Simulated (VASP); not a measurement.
Computed with PBE GGA, VASP's PBE PAW potentials (set 64) (plane waves; VASP).

VASP input:

INCAR:
```
SYSTEM=Ge(111) bare
PREC=Normal; ENCUT=450; LREAL=Auto
LASPH=.TRUE.; SYMPREC=1E-4
EDIFF=1E-5; NELM=100; NELMIN=4
ALGO=Normal; LMAXMIX=4
ISMEAR=1; SIGMA=0.1
GGA=PE
IBRION=2; NSW=70; ISIF=2
EDIFFG=-0.03
LWAVE=.TRUE.; LCHARG=.FALSE.
DIPOL=0.5 0.5 0.5
LDIPOL=.TRUE.; IDIPOL=3
```

### KPOINTS
```
K-points
0
Gamma
  4 4 1
```

**POSCAR**
```
Ge(111) bare
1.0
  8.1458700000   0.0000000000   0.0000000000
 -4.0729350000   7.0545300000   0.0000000000
  0.0000000000   0.0000000000  27.3879970000
Ge H
32 4
direct
  0.0000000000   0.0000000000   0.3315320000
  0.1666670000   0.3333330000   0.3618880000
  0.1666670000   0.3333330000   0.4529550000
  0.3333330000   0.1666670000   0.4833110000
  0.3333330000   0.1666670000   0.5743780000
  0.0000000000   0.0000000000   0.6047340000
  0.0000000000   0.0000000000   0.6958020000
  0.1666670000   0.3333330000   0.7261570000
  0.0000000000   0.5000000000   0.3315320000
  0.1666670000   0.8333330000   0.3618880000
  0.1666670000   0.8333330000   0.4529550000
  0.3333330000   0.6666670000   0.4833110000
  0.3333330000   0.6666670000   0.5743780000
  0.0000000000   0.5000000000   0.6047340000
  0.0000000000   0.5000000000   0.6958020000
  0.1666670000   0.8333330000   0.7261570000
  0.5000000000   0.0000000000   0.3315320000
  0.6666670000   0.3333330000   0.3618880000
  0.6666670000   0.3333330000   0.4529550000
  0.8333330000   0.1666670000   0.4833110000
  0.8333330000   0.1666670000   0.5743780000
  0.5000000000   0.0000000000   0.6047340000
  0.5000000000   0.0000000000   0.6958020000
  0.6666670000   0.3333330000   0.7261570000
  0.5000000000   0.5000000000   0.3315320000
  0.6666670000   0.8333330000   0.3618880000
  0.6666670000   0.8333330000   0.4529550000
  0.8333330000   0.6666670000   0.4833110000
  0.8333330000   0.6666670000   0.5743780000
  0.5000000000   0.5000000000   0.6047340000
  0.5000000000   0.5000000000   0.6958020000
  0.6666670000   0.8333330000   0.7261570000
  0.0000000000   0.0000000000   0.2738430000
  0.0000000000   0.5000000000   0.2738430000
  0.5000000000   0.0000000000   0.2738430000
  0.5000000000   0.5000000000   0.2738430000
```

POTCAR, in this order: Ge H (PBE.64 set). Program: vasp_std.

Output of the run:

File OSZICAR:
```
...
   7 F= -.15220351E+03 E0= -.15219910E+03  d E =-.406888E-01
       N       E                     dE             d eps       ncg     rms          rms(c)
DAV:   1    -0.152207751590E+03   -0.42399E-02   -0.12986E-01   685   0.102E+00    0.115E-01
DAV:   2    -0.152208327983E+03   -0.57639E-03   -0.80255E-03   843   0.211E-01    0.533E-02
DAV:   3    -0.152208322528E+03    0.54548E-05   -0.50365E-04   840   0.737E-02    0.320E-02
DAV:   4    -0.152208347961E+03   -0.25433E-04   -0.21553E-04   912   0.768E-02    0.246E-02
DAV:   5    -0.152208301406E+03    0.46555E-04   -0.13021E-04   880   0.633E-02    0.971E-03
DAV:   6    -0.152208303267E+03   -0.18610E-05   -0.64468E-05   790   0.240E-02
   8 F= -.15220830E+03 E0= -.15220411E+03  d E =-.479368E-02
       N       E                     dE             d eps       ncg     rms          rms(c)
DAV:   1    -0.152209073252E+03   -0.77185E-03   -0.50755E-02   685   0.640E-01    0.728E-02
DAV:   2    -0.152209311993E+03   -0.23874E-03   -0.32385E-03   851   0.132E-01    0.333E-02
DAV:   3    -0.152209309392E+03    0.26014E-05   -0.17651E-04   856   0.411E-02    0.199E-02
DAV:   4    -0.152209319123E+03   -0.97313E-05   -0.66070E-05   736   0.417E-02
   9 F= -.15220932E+03 E0= -.15220518E+03  d E =-.580953E-02
       N       E                     dE             d eps       ncg     rms          rms(c)
DAV:   1    -0.152209644871E+03   -0.33548E-03   -0.51215E-02   698   0.576E-01    0.767E-02
DAV:   2    -0.152210012048E+03   -0.36718E-03   -0.43858E-03   840   0.150E-01    0.325E-02
DAV:   3    -0.152210035479E+03   -0.23431E-04   -0.31302E-04   856   0.743E-02    0.216E-02
DAV:   4    -0.152210015817E+03    0.19662E-04   -0.12418E-04   776   0.633E-02    0.143E-02
DAV:   5    -0.152210008063E+03    0.77534E-05   -0.57614E-05   784   0.323E-02
  10 F= -.15221001E+03 E0= -.15220619E+03  d E =-.688940E-03
       N       E                     dE             d eps       ncg     rms          rms(c)
DAV:   1    -0.152210229098E+03   -0.21328E-03   -0.56152E-03   706   0.189E-01    0.248E-02
DAV:   2    -0.152210266548E+03   -0.37449E-04   -0.45361E-04   840   0.462E-02    0.862E-03
DAV:   3    -0.152210265554E+03    0.99398E-06   -0.13891E-05   539   0.999E-03    0.458E-03
DAV:   4    -0.152210266335E+03   -0.78172E-06   -0.52956E-06   488   0.969E-03
  11 F= -.15221027E+03 E0= -.15220634E+03  d E =-.947212E-03
       N       E                     dE             d eps       ncg     rms          rms(c)
DAV:   1    -0.152210312530E+03   -0.46977E-04   -0.65414E-04   716   0.658E-02    0.915E-03
DAV:   2    -0.152210317805E+03   -0.52745E-05   -0.59667E-05   800   0.170E-02    0.383E-03
DAV:   3    -0.152210318075E+03   -0.26997E-06   -0.25272E-06   412   0.637E-03    0.240E-03
DAV:   4    -0.152210318141E+03   -0.66641E-07   -0.11669E-06   394   0.682E-03
  12 F= -.15221032E+03 E0= -.15220637E+03  d E =-.999018E-03
       N       E                     dE             d eps       ncg     rms          rms(c)
DAV:   1    -0.152210993248E+03   -0.67517E-03   -0.25672E-02   703   0.417E-01    0.524E-02
DAV:   2    -0.152211127414E+03   -0.13417E-03   -0.19253E-03   840   0.110E-01    0.232E-02
DAV:   3    -0.152211150854E+03   -0.23440E-04   -0.25855E-04   856   0.660E-02    0.171E-02
DAV:   4    -0.152211130692E+03    0.20163E-04   -0.63999E-05   712   0.457E-02    0.980E-03
DAV:   5    -0.152211127790E+03    0.29020E-05   -0.19837E-05   568   0.193E-02
  13 F= -.15221113E+03 E0= -.15220744E+03  d E =-.809648E-03
       N       E                     dE             d eps       ncg     rms          rms(c)
DAV:   1    -0.152211091679E+03    0.39012E-04   -0.22926E-02   708   0.395E-01    0.499E-02
DAV:   2    -0.152211219163E+03   -0.12748E-03   -0.17818E-03   840   0.103E-01    0.218E-02
DAV:   3    -0.152211235892E+03   -0.16729E-04   -0.20060E-04   864   0.560E-02    0.152E-02
DAV:   4    -0.152211223931E+03    0.11961E-04   -0.51024E-05   688   0.406E-02    0.963E-03
DAV:   5    -0.152211220369E+03    0.35617E-05   -0.15201E-05   552   0.192E-02
  14 F= -.15221122E+03 E0= -.15220782E+03  d E =-.902228E-03
       N       E                     dE             d eps       ncg     rms          rms(c)
DAV:   1    -0.152211286273E+03   -0.62342E-04   -0.51124E-03   703   0.185E-01    0.235E-02
DAV:   2    -0.152211313198E+03   -0.26926E-04   -0.37569E-04   824   0.462E-02    0.942E-03
DAV:   3    -0.152211315308E+03   -0.21102E-05   -0.28026E-05   616   0.198E-02    0.601E-03
DAV:   4    -0.152211314872E+03    0.43610E-06   -0.82784E-06   544   0.163E-02
  15 F= -.15221131E+03 E0= -.15220778E+03  d E =-.996731E-03
       N       E                     dE             d eps       ncg     rms          rms(c)
DAV:   1    -0.152211321619E+03   -0.63109E-05   -0.52823E-04   711   0.603E-02    0.789E-03
DAV:   2    -0.152211324675E+03   -0.30554E-05   -0.43061E-05   694   0.151E-02    0.242E-03
DAV:   3    -0.152211324558E+03    0.11619E-06   -0.18806E-06   374   0.410E-03    0.121E-03
DAV:   4    -0.152211324625E+03   -0.66258E-07   -0.77073E-07   340   0.438E-03
  16 F= -.15221132E+03 E0= -.15220782E+03  d E =-.100648E-02
       N       E                     dE             d eps       ncg     rms          rms(c)
DAV:   1    -0.152211325785E+03   -0.12270E-05   -0.13410E-04   690   0.302E-02    0.378E-03
DAV:   2    -0.152211326524E+03   -0.73814E-06   -0.91058E-06   348   0.790E-03    0.170E-03
DAV:   3    -0.152211326765E+03   -0.24134E-06   -0.16636E-06   340   0.474E-03    0.100E-03
DAV:   4    -0.152211326794E+03   -0.28760E-07   -0.51160E-07   340   0.370E-03
  17 F= -.15221133E+03 E0= -.15220780E+03  d E =-.100865E-02
       N       E                     dE             d eps       ncg     rms          rms(c)
DAV:   1    -0.152210785074E+03    0.54169E-03   -0.13860E-02   706   0.299E-01    0.372E-02
DAV:   2    -0.152210885477E+03   -0.10040E-03   -0.11473E-03   848   0.767E-02    0.147E-02
DAV:   3    -0.152210888027E+03   -0.25502E-05   -0.71149E-05   816   0.345E-02    0.984E-03
DAV:   4    -0.152210886047E+03    0.19794E-05   -0.24848E-05   584   0.261E-02
  18 F= -.15221089E+03 E0= -.15220727E+03  d E =0.440746E-03
       N       E                     dE             d eps       ncg     rms          rms(c)
DAV:   1    -0.152211170352E+03   -0.28233E-03   -0.27643E-03   706   0.134E-01    0.168E-02
DAV:   2    -0.152211191169E+03   -0.20817E-04   -0.24130E-04   856   0.348E-02    0.558E-03
DAV:   3    -0.152211190207E+03    0.96148E-06   -0.61818E-06   451   0.941E-03    0.326E-03
DAV:   4    -0.152211190752E+03   -0.54412E-06   -0.52727E-06   444   0.936E-03
  19 F= -.15221119E+03 E0= -.15220765E+03  d E =0.136042E-03
       N       E                     dE             d eps       ncg     rms          rms(c)
DAV:   1    -0.152211289101E+03   -0.98894E-04   -0.54393E-04   719   0.598E-02    0.747E-03
DAV:   2    -0.152211293080E+03   -0.39793E-05   -0.46009E-05   734   0.158E-02    0.343E-03
DAV:   3    -0.152211293450E+03   -0.36950E-06   -0.39838E-06   399   0.798E-03    0.213E-03
DAV:   4    -0.152211293420E+03    0.29700E-07   -0.94972E-07   350   0.595E-03
  20 F= -.15221129E+03 E0= -.15220775E+03  d E =0.333735E-04
       N       E                     dE             d eps       ncg     rms          rms(c)
DAV:   1    -0.152211370189E+03   -0.76739E-04   -0.45015E-04   714   0.541E-02    0.667E-03
DAV:   2    -0.152211373390E+03   -0.32018E-05   -0.36476E-05   731   0.142E-02    0.301E-03
DAV:   3    -0.152211373691E+03   -0.30012E-06   -0.34689E-06   384   0.793E-03    0.206E-03
DAV:   4    -0.152211373561E+03    0.12972E-06   -0.85353E-07   350   0.548E-03
  21 F= -.15221137E+03 E0= -.15220784E+03  d E =-.467672E-04
```

**OUTCAR**
```
------------------------ aborting loop because EDIFF is reached ----------------------------------------
  FORCE on cell =-STRESS in cart. coord.  units (eV):
  Direction    XX          YY          ZZ          XY          YZ          ZX
  --------------------------------------------------------------------------------------
  Total        4.1042453      4.1042449      0.5678470     -0.0000000      0.0000000     -0.0000000
  in kB        4.1780926      4.1780922      0.5780643     -0.0000000      0.0000000     -0.0000000
  external PRESSURE =       2.9780830 kB  Pullay stress =       0.0000000 kB
  volume of cell :     1573.86
      direct lattice vectors                 reciprocal lattice vectors
     8.145870000  0.000000000  0.000000000     0.122761596  0.070876444  0.000000000
    -4.072935000  7.054530000  0.000000000     0.000000000  0.141752888  0.000000000
     0.000000000  0.000000000 27.387997000     0.000000000  0.000000000  0.036512345
 POSITION                                       TOTAL-FORCE (eV/Angst)
 -----------------------------------------------------------------------------------
      0.00000      0.00000      9.09552         0.000000     -0.000000     -0.011072
      0.00000      2.35151      9.88990        -0.000000     -0.000000      0.014721
      0.00000      2.35151     12.38065         0.000000      0.000000      0.003435
      2.03646      1.17576     13.22312         0.000000      0.000000     -0.023674
      2.03646      1.17576     15.72910         0.000000     -0.000000     -0.004809
      0.00000      0.00000     16.56627         0.000000     -0.000000     -0.010744
      0.00000      0.00000     19.08801        -0.000000     -0.000000      0.017326
      0.00000      2.35151     19.87518        -0.000000     -0.000000      0.011089
     -2.03647      3.52726      9.09552         0.000000      0.000000     -0.011072
     -2.03646      5.87877      9.88990         0.000000      0.000000      0.014721
     -2.03646      5.87877     12.38065        -0.000000      0.000000      0.003435
     -0.00000      4.70302     13.22312        -0.000000      0.000000     -0.023674
     -0.00000      4.70302     15.72910        -0.000000      0.000000     -0.004809
     -2.03647      3.52726     16.56627         0.000000     -0.000000     -0.010744
     -2.03647      3.52726     19.08801         0.000000     -0.000000      0.017326
     -2.03646      5.87877     19.87518        -0.000000     -0.000000      0.011089
      4.07294      0.00000      9.09552         0.000000      0.000000     -0.011072
      4.07294      2.35151      9.88990        -0.000000     -0.000000      0.014721
      4.07294      2.35151     12.38065         0.000000      0.000000      0.003435
      6.10940      1.17576     13.22312         0.000000      0.000000     -0.023674
      6.10940      1.17576     15.72910         0.000000     -0.000000     -0.004809
      4.07294      0.00000     16.56627         0.000000     -0.000000     -0.010744
      4.07294      0.00000     19.08801         0.000000     -0.000000      0.017326
      4.07294      2.35151     19.87518        -0.000000     -0.000000      0.011089
      2.03647      3.52726      9.09552         0.000000      0.000000     -0.011072
      2.03647      5.87877      9.88990        -0.000000     -0.000000      0.014721
      2.03647      5.87877     12.38065         0.000000      0.000000      0.003435
      4.07293      4.70302     13.22312         0.000000     -0.000000     -0.023674
      4.07293      4.70302     15.72910        -0.000000     -0.000000     -0.004809
      2.03647      3.52726     16.56627         0.000000     -0.000000     -0.010744
      2.03647      3.52726     19.08801         0.000000     -0.000000      0.017326
      2.03647      5.87877     19.87518        -0.000000     -0.000000      0.011089
     -0.00000      0.00000      7.52421         0.000000     -0.000000      0.003728
     -2.03647      3.52726      7.52421         0.000000     -0.000000      0.003728
      4.07294      0.00000      7.52421         0.000000     -0.000000      0.003728
      2.03647      3.52726      7.52421         0.000000     -0.000000      0.003728
 -----------------------------------------------------------------------------------
    total drift:                               -0.001339      0.000771      0.407100
  FREE ENERGIE OF THE ION-ELECTRON SYSTEM (eV)
  ---------------------------------------------------
  free  energy   TOTEN  =      -152.2113735609 eV

  energy  without entropy=     -152.2007723922  energy(sigma->0) =     -152.20783984

 reached required accuracy - stopping structural energy minimisation
```
(Selected blocks of OUTCAR.)

File CONTCAR:
```
Ge(111) bare
   1.00000000000000
     8.1458700000000004    0.0000000000000000    0.0000000000000000
    -4.0729350000000002    7.0545299999999997    0.0000000000000000
     0.0000000000000000    0.0000000000000000   27.3879969999999986
  Ge              H
    32     4
Direct
     0.0000000000000000    0.0000000000000000    0.3320986627606852
     0.1666669999999968    0.3333330000000032    0.3611036177587384
     0.1666669999999968    0.3333330000000032    0.4520466514554391
     0.3333330000000032    0.1666669999999968    0.4828072831857612
     0.3333330000000032    0.1666669999999968    0.5743065057474955
     0.0000000000000000    0.0000000000000000    0.6048732032290081
     0.0000000000000000    0.0000000000000000    0.6969480390739112
     0.1666669999999968    0.3333330000000032    0.7256894364219724
     0.0000000000000000    0.5000000000000000    0.3320986627606852
     0.1666669999999968    0.8333330000000032    0.3611036177587384
     0.1666669999999968    0.8333330000000032    0.4520466514554391
     0.3333330000000032    0.6666669999999968    0.4828072831857612
     0.3333330000000032    0.6666669999999968    0.5743065057474955
     0.0000000000000000    0.5000000000000000    0.6048732032290081
     0.0000000000000000    0.5000000000000000    0.6969480390739112
     0.1666669999999968    0.8333330000000032    0.7256894364219724
     0.5000000000000000    0.0000000000000000    0.3320986627606852
     0.6666669999999968    0.3333330000000032    0.3611036177587384
     0.6666669999999968    0.3333330000000032    0.4520466514554391
     0.8333330000000032    0.1666669999999968    0.4828072831857612
     0.8333330000000032    0.1666669999999968    0.5743065057474955
     0.5000000000000000    0.0000000000000000    0.6048732032290081
     0.5000000000000000    0.0000000000000000    0.6969480390739112
     0.6666669999999968    0.3333330000000032    0.7256894364219724
     0.5000000000000000    0.5000000000000000    0.3320986627606852
     0.6666669999999968    0.8333330000000032    0.3611036177587384
     0.6666669999999968    0.8333330000000032    0.4520466514554391
     0.8333330000000032    0.6666669999999968    0.4828072831857612
     0.8333330000000032    0.6666669999999968    0.5743065057474955
     0.5000000000000000    0.5000000000000000    0.6048732032290081
     0.5000000000000000    0.5000000000000000    0.6969480390739112
     0.6666669999999968    0.8333330000000032    0.7256894364219724
     0.0000000000000000    0.0000000000000000    0.2747266003669996
     0.0000000000000000    0.5000000000000000    0.2747266003669996
     0.5000000000000000    0.0000000000000000    0.2747266003669996
     0.5000000000000000    0.5000000000000000    0.2747266003669996
```

The cell is a thin slab with vacuum, built from Ge (diamond). Its lower face is capped with H and its upper face is bare, with one dangling bond per surface atom. The run is without spin polarisation, and symmetry keeps the bare face unreconstructed, whereas the real Ge(111) surface reconstructs. The energy is thus that of an ideal, non-magnetic surface, not of the ground state.
